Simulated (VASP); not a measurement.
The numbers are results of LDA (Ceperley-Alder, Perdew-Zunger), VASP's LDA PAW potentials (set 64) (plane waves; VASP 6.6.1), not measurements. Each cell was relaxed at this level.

### Question
Which of these has an unstable (imaginary) mode at Γ?
A) Cu2Se, Fm-3m (225)
B) SiC, F-43m (216)
C) BN, P6_3/mmc (194), layers stacked with N above N and B above ring centres
D) CdF2, Fm-3m (225)

### Answer
C, BN, P6_3/mmc (194). Its optical Γ-point modes are 42i (×2), 98, 779, 815, 1380 (×4) cm⁻¹. The imaginary pair is the sliding of the layers over each other. This is a hypothetical stacking, not that of ordinary hexagonal BN, which has the same space group but B above N.
